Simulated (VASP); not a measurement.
Consider the following.

```
CELL_PARAMETERS angstrom
      3.56409     0.00000     0.00000
      0.00000     3.56409     0.00000
      0.00000     0.00000     3.56409
ATOMIC_POSITIONS crystal
  Al 0.00000 0.00000 0.00000
  Ni 0.00000 0.50000 0.50000
  Ni 0.50000 0.00000 0.50000
  Ni 0.50000 0.50000 0.00000
```
Starting moments (μB, in the order of the record's atoms Al Ni Ni Ni): 0.0 0.3 0.3 0.3.

All values below come from PBE GGA, VASP's PBE PAW potentials (set 64) (plane waves; VASP). Run with 480 eV cut-off, 8×8×8 Γ-centred mesh, first-order Methfessel-Paxton smearing of 0.10 eV, potentials Al Ni.

Energy and stress use the plane-wave basis of the starting cell.

**Question.** The ions, cell shape and volume at an external pressure of 20.0 GPa are relaxed. Which structure does the run end with?

**Answer.** 
```
CELL_PARAMETERS angstrom
      3.45982     0.00000     0.00000
      0.00000     3.45982     0.00000
      0.00000     0.00000     3.45982
ATOMIC_POSITIONS crystal
  Al 0.00000 0.00000 0.00000
  Ni 0.00000 0.50000 0.50000
  Ni 0.50000 0.00000 0.50000
  Ni 0.50000 0.50000 0.00000
```
Space group Pm-3m (221), at a tolerance of 0.03 Å. The cell ends with 0.00 μB, on the sites 0.00 0.00 0.00 0.00 μB. This doesn't show that Ni3Al is non-magnetic at this pressure: the strongly compressed second step can quench its weak ferromagnetism, and no fresh magnetic start was made at the final volume.

**Question.** How do energy and volume change from the first to the last step?

**Answer.** The energy (σ→0) changes by +60.8 meV/atom and the volume by -8.5 %, in 7 ionic steps.

```csv
step,E(σ→0) (eV),max force (eV/Å),pressure (GPa),volume (Å³)
1,-21.8931,0.000,0.44,45.27
2,-20.5494,0.000,60.55,36.81
3,-21.6723,0.000,18.85,41.60
4,-21.6537,0.000,19.84,41.44
5,-21.6444,0.000,20.31,41.37
6,-21.6578,0.000,19.60,41.48
7,-21.6501,0.000,20.01,41.42
```

The compound is Ni3Al in the L1_2 structure. This run relaxes it under an external pressure of 20 GPa. Symmetry was kept, so distortions that lower it aren't found.
